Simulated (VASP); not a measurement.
Output of a VASP run:

**OUTCAR**
```
 ion  position               nearest neighbor table
   1  0.000  0.000  0.269-  10 3.00  10 3.00   9 3.00   9 3.00
   2  0.500  0.500  0.335-  12 3.00  12 3.00   9 3.00   9 3.00  10 3.00  10 3.00
   3  0.000  0.000  0.401-  11 3.00  11 3.00   9 3.00   9 3.00  12 3.00  12 3.00
   4  0.500  0.500  0.467-  12 3.00  12 3.00  11 3.00  11 3.00  14 3.00  14 3.00
   5  0.000  0.000  0.533-  13 3.00  13 3.00  14 3.00  14 3.00  11 3.00  11 3.00
   6  0.500  0.500  0.599-  14 3.00  14 3.00  16 3.00  16 3.00  13 3.00  13 3.00
   7  0.000  0.000  0.665-  13 3.00  13 3.00  16 3.00  16 3.00  15 3.00  15 3.00
   8  0.500  0.500  0.731-  15 3.00  15 3.00  16 3.00  16 3.00
   9  0.500  0.000  0.335-   3 3.00   3 3.00   2 3.00   2 3.00   1 3.00   1 3.00
  10  0.000  0.500  0.269-   1 3.00   1 3.00   2 3.00   2 3.00
  11  0.500  0.000  0.467-   3 3.00   3 3.00   4 3.00   4 3.00   5 3.00   5 3.00
  12  0.000  0.500  0.401-   4 3.00   4 3.00   2 3.00   2 3.00   3 3.00   3 3.00
  13  0.500  0.000  0.599-   5 3.00   5 3.00   7 3.00   7 3.00   6 3.00   6 3.00
  14  0.000  0.500  0.533-   6 3.00   6 3.00   5 3.00   5 3.00   4 3.00   4 3.00
  15  0.500  0.000  0.731-   8 3.00   8 3.00   7 3.00   7 3.00
  16  0.000  0.500  0.665-   6 3.00   6 3.00   7 3.00   7 3.00   8 3.00   8 3.00
  LATTYP: Found a simple orthorhombic cell.
 ALAT       =     4.2466540690
 B/A-ratio  =     1.4142136567
 C/A-ratio  =     7.5712468460
 Subroutine PRICEL returns:
 Original cell was already a primitive cell.
 Subroutine GETGRP returns: Found  8 space group operations
The static configuration has the point symmetry C_2v.
 The point group associated with its full space group is D_2h.
The dynamic configuration has the point symmetry C_2v.
 Subroutine INISYM returns: Found  8 space group operations
 Subroutine IBZKPT returns following result:
 Found      9 irreducible k-points:

 Following reciprocal coordinates:
            Coordinates               Weight
  0.000000  0.000000  0.000000      1.000000
  0.200000  0.000000  0.000000      2.000000
  0.400000  0.000000  0.000000      2.000000
  0.000000  0.250000  0.000000      2.000000
  0.200000  0.250000  0.000000      4.000000
  0.400000  0.250000  0.000000      4.000000
  0.000000  0.500000  0.000000      1.000000
  0.200000  0.500000  0.000000      2.000000
  0.400000  0.500000  0.000000      2.000000
   k-points           NKPTS =      9   k-points in BZ     NKDIM =      9   number of bands    NBANDS=     96
   number of dos      NEDOS =    301   number of ions     NIONS =     16
   total plane-waves  NPLWV = 115200
   dimension x,y,z NGX =    24 NGY =   30 NGZ =  160
   dimension x,y,z NGXF=    48 NGYF=   60 NGZF=  320
   ions per type =               8   8
   PREC   = normal    normal or accurate (medium, high low for compatibility)
   ISTART =      0    job   : 0-new  1-cont  2-samecut
   ICHARG =      2    charge: 1-file 2-atom 10-const
   ISPIN  =      1    spin polarized calculation?
   LNONCOLLINEAR =      F non collinear calculations
   LSORBIT =      F    spin-orbit coupling
   INIWAV =      1    electr: 0-lowe 1-rand  2-diag
   ENCUT  =  400.0 eV  29.40 Ry    5.42 a.u.   6.93  9.79 52.43*2*pi/ulx,y,z
   NELM   =    100;   NELMIN=  4; NELMDL= -5     # of ELM steps
   EDIFF  = 0.1E-04   stopping-criterion for ELM
   LREAL  =      F    real-space projection
   NLSPLINE    = F    spline interpolate recip. space projectors
   LMAXMIX     =    4 max onsite mixed and CHGCAR
   VOSKOWN=      0    Vosko Wilk Nusair interpolation
   EDIFFG = -.3E-01   stopping-criterion for IOM
   NSW    =     50    number of steps for IOM
   NBLOCK =      1;   KBLOCK =     50    inner block; outer block
   IBRION =      2    ionic relax: 0-MD 1-quasi-New 2-CG
   NFREE  =      1    steps in history (QN), initial steepest desc. (CG)
   ISIF   =      2    stress and relaxation
   ISYM   =      2    0-nonsym 1-usesym 2-fastsym
   TEIN   =    0.0    initial temperature
   TEBEG  =    0.0;   TEEND  =   0.0 temperature during run
   SMASS  =  -3.00    Nose mass-parameter (am)
   PSTRESS=    0.0 pullay stress
   NELECT =     160.0000    total number of electrons
   EFERMI =   0.00;   METHOD = LEGACY
   ISMEAR =     0;   SIGMA  =   0.05  broadening in eV -4-tet -1-fermi 0-gaus
   IALGO  =     38    algorithm
   LDIAG  =      T    sub-space diagonalisation (order eigenvalues)
   IMIX   =      4    mixing-type and parameters
     AMIX     =   0.40;   BMIX     =  1.00
...
```

OSZICAR:
```
...
  19 F= -.69195330E+02 E0= -.69195330E+02  d E =-.409391E-02
       N       E                     dE             d eps       ncg     rms          rms(c)
DAV:   1    -0.691936096176E+02    0.17178E-02   -0.45974E-01  1768   0.179E+00    0.206E-01
DAV:   2    -0.691955974893E+02   -0.19879E-02   -0.21511E-02  2536   0.593E-01    0.730E-02
DAV:   3    -0.691955198392E+02    0.77650E-04   -0.39573E-04  2288   0.787E-02    0.681E-02
DAV:   4    -0.691955075528E+02    0.12286E-04   -0.95957E-05  1696   0.274E-02    0.404E-02
DAV:   5    -0.691954995789E+02    0.79739E-05   -0.14347E-05  1216   0.139E-02
  20 F= -.69195500E+02 E0= -.69195500E+02  d E =-.426373E-02
       N       E                     dE             d eps       ncg     rms          rms(c)
DAV:   1    -0.691937521094E+02    0.17554E-02   -0.10887E+00  1928   0.265E+00    0.180E-01
DAV:   2    -0.691965891479E+02   -0.28370E-02   -0.30906E-02  2568   0.755E-01    0.709E-02
DAV:   3    -0.691965348193E+02    0.54329E-04   -0.69808E-04  2288   0.110E-01    0.656E-02
DAV:   4    -0.691965241193E+02    0.10700E-04   -0.84845E-05  1744   0.288E-02    0.434E-02
DAV:   5    -0.691965160221E+02    0.80972E-05   -0.22045E-05  1256   0.184E-02
  21 F= -.69196516E+02 E0= -.69196516E+02  d E =-.101644E-02
       N       E                     dE             d eps       ncg     rms          rms(c)
DAV:   1    -0.691658405389E+02    0.30684E-01   -0.97192E+00  1912   0.798E+00    0.578E-01
DAV:   2    -0.691992798437E+02   -0.33439E-01   -0.36594E-01  2552   0.280E+00    0.247E-01
DAV:   3    -0.691985666887E+02    0.71315E-03   -0.59740E-03  2232   0.383E-01    0.208E-01
DAV:   4    -0.691983978451E+02    0.16884E-03   -0.79406E-04  2208   0.105E-01    0.142E-01
DAV:   5    -0.691982899156E+02    0.10793E-03   -0.26381E-04  2208   0.849E-02    0.795E-02
DAV:   6    -0.691982707298E+02    0.19186E-04   -0.17267E-04  2144   0.619E-02    0.311E-02
DAV:   7    -0.691982792618E+02   -0.85320E-05   -0.43996E-05  1656   0.261E-02
  22 F= -.69198279E+02 E0= -.69198279E+02  d E =-.277968E-02
       N       E                     dE             d eps       ncg     rms          rms(c)
DAV:   1    -0.691973070321E+02    0.96370E-03   -0.53894E-01  1832   0.177E+00    0.212E-01
DAV:   2    -0.691993842837E+02   -0.20773E-02   -0.22804E-02  2496   0.597E-01    0.685E-02
DAV:   3    -0.691992980151E+02    0.86269E-04   -0.38401E-04  2192   0.818E-02    0.654E-02
DAV:   4    -0.691992920219E+02    0.59933E-05   -0.12245E-04  1712   0.315E-02    0.380E-02
DAV:   5    -0.691992897301E+02    0.22918E-05   -0.89133E-06  1168   0.132E-02
  23 F= -.69199290E+02 E0= -.69199290E+02  d E =-.101047E-02
       N       E                     dE             d eps       ncg     rms          rms(c)
DAV:   1    -0.691804453810E+02    0.18847E-01   -0.48149E+00  1816   0.533E+00    0.627E-01
DAV:   2    -0.692018965919E+02   -0.21451E-01   -0.23416E-01  2520   0.199E+00    0.232E-01
DAV:   3    -0.692010592027E+02    0.83739E-03   -0.33153E-03  2344   0.264E-01    0.213E-01
DAV:   4    -0.692009606172E+02    0.98586E-04   -0.10145E-03  2000   0.946E-02    0.130E-01
DAV:   5    -0.692009106735E+02    0.49944E-04   -0.14441E-04  2080   0.489E-02    0.809E-02
DAV:   6    -0.692008900041E+02    0.20669E-04   -0.16087E-04  1904   0.490E-02    0.214E-02
DAV:   7    -0.692008970424E+02   -0.70383E-05   -0.33850E-05  1512   0.210E-02
  24 F= -.69200897E+02 E0= -.69200897E+02  d E =-.261778E-02
```

**OUTCAR**
```
------------------------ aborting loop because EDIFF is reached ----------------------------------------
  FORCE on cell =-STRESS in cart. coord.  units (eV):
  Direction    XX          YY          ZZ          XY          YZ          ZX
  --------------------------------------------------------------------------------------
  Total       -1.3711520     -0.6443129      0.3529936      0.0000000      0.0000000      0.0000000
  in kB       -2.6790024     -1.2588799      0.6896905      0.0000000      0.0000000      0.0000000
  external PRESSURE =      -1.0827306 kB  Pullay stress =       0.0000000 kB
  volume of cell :      820.02
      direct lattice vectors                 reciprocal lattice vectors
     4.246654069  0.000000000  0.000000000     0.235479505  0.000000000  0.000000000
     0.000000000  6.005676180  0.000000000     0.000000000  0.166509144  0.000000000
     0.000000000  0.000000000 32.152466226     0.000000000  0.000000000  0.031101813
  FREE ENERGIE OF THE ION-ELECTRON SYSTEM (eV)
  ---------------------------------------------------
  free  energy   TOTEN  =       -69.2008970424 eV

  energy  without entropy=      -69.2008970424  energy(sigma->0) =      -69.20089704

 reached required accuracy - stopping structural energy minimisation
```
(Selected blocks of OUTCAR.)

POSCAR:
```
PbS(110) slab
1
    4.2466540690    -0.0000000000    -0.0000000000
   -0.0000000000     6.0056761798     0.0000000000
    0.0000000000     0.0000000000    32.1524662259
Pb S
8 8
Direct
  0.0000000000   0.0000000000   0.2688620000
  0.5000000000   0.5000000000   0.3349020000
  0.0000000000   0.0000000000   0.4009410000
  0.5000000000   0.5000000000   0.4669800000
  0.0000000000   0.0000000000   0.5330200000
  0.5000000000   0.5000000000   0.5990590000
  0.0000000000   0.0000000000   0.6650980000
  0.5000000000   0.5000000000   0.7311380000
  0.5000000000   0.0000000000   0.3349020000
  0.0000000000   0.5000000000   0.2688620000
  0.5000000000   0.0000000000   0.4669800000
  0.0000000000   0.5000000000   0.4009410000
  0.5000000000   0.0000000000   0.5990590000
  0.0000000000   0.5000000000   0.5330200000
  0.5000000000   0.0000000000   0.7311380000
  0.0000000000   0.5000000000   0.6650980000
```

Task: Reconstruct the remaining input files.

Result: This is not unique; one that fits is the input of the run itself, PBE GGA, plane waves, VASP's PBE PAW potentials (set 64).

**KPOINTS**
```
Automatic mesh
0
Gamma
5 4 1
0 0 0
```

**INCAR**
```
! general
SYSTEM  = PbS(110) slab
PREC    = Normal
ENCUT   = 400
LREAL   = F
LASPH   = T

! electronic loop
EDIFF   = 1E-5
NELM    = 100
NELMIN  = 4
ALGO    = Normal
LMAXMIX = 4

! smearing
ISMEAR  = 0
SIGMA   = 0.05

! functional
GGA     = PE

! ions
IBRION  = 2
NSW     = 50
ISIF    = 2
EDIFFG  = -0.03

! output
LWAVE   = T
LCHARG  = F

! other
LDIPOL  = T
IDIPOL  = 3
DIPOL   = 0.5 0.5 0.5
```

POTCAR, in this order: Pb_d S (PBE.64 set). Program: vasp_std.

The cell is a thin slab with vacuum, built from PbS (rock salt): (110) face.
